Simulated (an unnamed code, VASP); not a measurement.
## Two plane-wave programs on LaBe

```
La Be
1.0
     0.00000    2.74262    2.74262
     2.74262    0.00000    2.74262
     2.74262    2.74262    0.00000
La Be
1 1
Direct
  0.50000 0.50000 0.50000
  0.00000 0.00000 0.00000
```

Alike in both runs: task relaxation of cell and atoms; functional PBE; k mesh 6 × 6 × 6; occupations gaussian, width 0.1 eV; no spin polarisation.

|  | VASP | unnamed code |
| --- | --- | --- |
| version | VASP 6.6.1 | unnamed code |
| potentials or method | VASP PAW PBE potentials, release 64 (La, Be) | scalar-relativistic, plane waves, PAW |
| plane-wave cutoff (eV) | 600 | 420 |
| valence electrons in the cell | 13 | 13 |

VASP gave:

```
gap on the k mesh at the Fermi level, each at its own relaxed structure (eV) : none
relaxed volume (Å³/atom)                                                     : 28.18
relaxed cell length with the largest relative difference (Å)                 : 4.304
energy change over the relaxation (meV/atom)                                 : -259
```

**Question.** Which values does the unnamed code return?

**Answer.** gap on the k mesh at the Fermi level, each at its own relaxed structure (eV): none; relaxed volume (Å³/atom): 27.73; relaxed cell length with the largest relative difference (Å): 4.281; energy change over the relaxation (meV/atom): -255.

A gap of «none» marks a metal or a gap that the smearing closes.

Caveats: the volume moved by over 15 %. The runs have no spin-orbit coupling, so splittings on La are missing.

Time and hardware:

- unnamed code: 5.2 s of wall time on 1 thread of an Arm Neoverse V1, started by `dft run input.yaml --threads 1 --pin off --max-ram 2048MiB --backend cpu --events-out ev --progress --plain --runs-dir out`.

Each time is that of a single run on a shared host, so it is rough. The unnamed code's time covers its whole relaxation, of 5 steps. The unnamed code was a development build.
